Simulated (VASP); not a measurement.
VASP runs on KH (a trial cell in the wurtzite structure, space group P6_3mc) share one base input (PBE GGA, plane waves, VASP's PBE PAW potentials (set 64)) and change the settings named in each case.

POSCAR:
```
KH
1
    4.2796500000     0.0000000000     0.0000000000
   -2.1398250000     3.7062860000     0.0000000000
    0.0000000000     0.0000000000     7.0090790000
K H
2 2
Direct
  0.6666670000   0.3333330000   0.0000000000
  0.3333330000   0.6666670000   0.5000000000
  0.6666670000   0.3333330000   0.6252000000
  0.3333330000   0.6666670000   0.1252000000
```

### INCAR
```
! general
SYSTEM = KH
PREC   = Accurate
ENCUT  = 400   ! plane-wave cut-off (eV)
LREAL  = F   ! projection in real space or not
LASPH  = T   ! aspherical one-centre terms

! electronic loop
EDIFF  = 1E-6   ! SCF stop (eV)
NELM   = 100
ALGO   = Normal

! smearing
ISMEAR = 0   ! Gaussian
SIGMA  = 0.05   ! width (eV)

! functional
GGA    = PE   ! PBE

! ions
ISIF   = 2   ! forces and stress, cell fixed

! output
LWAVE  = F
LCHARG = F
```

KPOINTS:
```
Regular mesh
0
G
6 6 3
0 0 0
```

POTCAR, in this order: K_sv H (PBE.64 set). Program: vasp_std.

| change | E(σ→0) (eV/atom) | pressure (GPa) | irreducible k-points |
|---|---|---|---|
| base run | -2.3520 | 0.72 | 14 |
| KPOINTS 2×2×1 Monkhorst-Pack mesh | -2.3684 | 0.49 | 2 |
| KPOINTS 3×3×2 Monkhorst-Pack mesh | -2.3528 | 0.72 | 3 |
| KPOINTS 4×4×2 Monkhorst-Pack mesh | -2.3519 | 0.72 | 6 |
| KPOINTS 5×5×2 Monkhorst-Pack mesh | -2.3519 | 0.72 | 5 |

The structure was generated: KH was put into the wurtzite type (P6_3mc), which need not be its known phase. The cell was not relaxed at this level.
